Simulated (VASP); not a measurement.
A convergence study with VASP on BaTiO3 (space group no. 221 when undisturbed): a few settings are varied, all else stays as given below, so the limit is that of these other settings. One atom is moved off its site, so that forces are finite.

```
BaTiO3
1.0
    4.01200     0.00000     0.00000
    0.00000     4.01200     0.00000
    0.00000     0.00000     4.01200
Ba Ti O
1 1 3
Direct
  0.00000   0.00000   0.01246
  0.50000   0.50000   0.50000
  0.50000   0.00000   0.50000
  0.00000   0.50000   0.50000
  0.50000   0.50000   0.00000
```

All values below come from PBE GGA, VASP's PBE PAW potentials (set 64) (plane waves; VASP). The last row used: 400 eV cut-off, 13×13×13 Γ-centred mesh shifted by (0.5, 0.5, 0.5), Fermi-Dirac smearing of 0.010 eV, potentials Ba_sv Ti_sv O.

```csv
setting,E (eV/atom),pressure (GPa),largest force (eV/Å),irreducible k-points
2×2×2 mesh,-8.0773,-2.35,0.285,1
3×3×3 mesh,-8.0193,-2.08,0.317,6
4×4×4 mesh,-8.0064,-2.06,0.321,6
5×5×5 mesh,-8.0037,-2.07,0.321,18
6×6×6 mesh,-8.0035,-2.04,0.321,18
7×7×7 mesh,-8.0034,-2.04,0.321,40
8×8×8 mesh,-8.0033,-2.04,0.321,40
9×9×9 mesh,-8.0035,-2.03,0.321,75
10×10×10 mesh,-8.0032,-2.05,0.321,75
11×11×11 mesh,-8.0032,-2.06,0.321,126
12×12×12 mesh,-8.0030,-2.06,0.321,126
13×13×13 mesh,-8.0032,-2.07,0.321,196
```

Left out are rungs that failed or repeat a setting and relaxations that didn't move; long series are thinned to 24 rows.

The structure is a typed BaTiO3 crystal (space group no. 221). The cell was not relaxed at this level, it is distorted from the ideal structure.
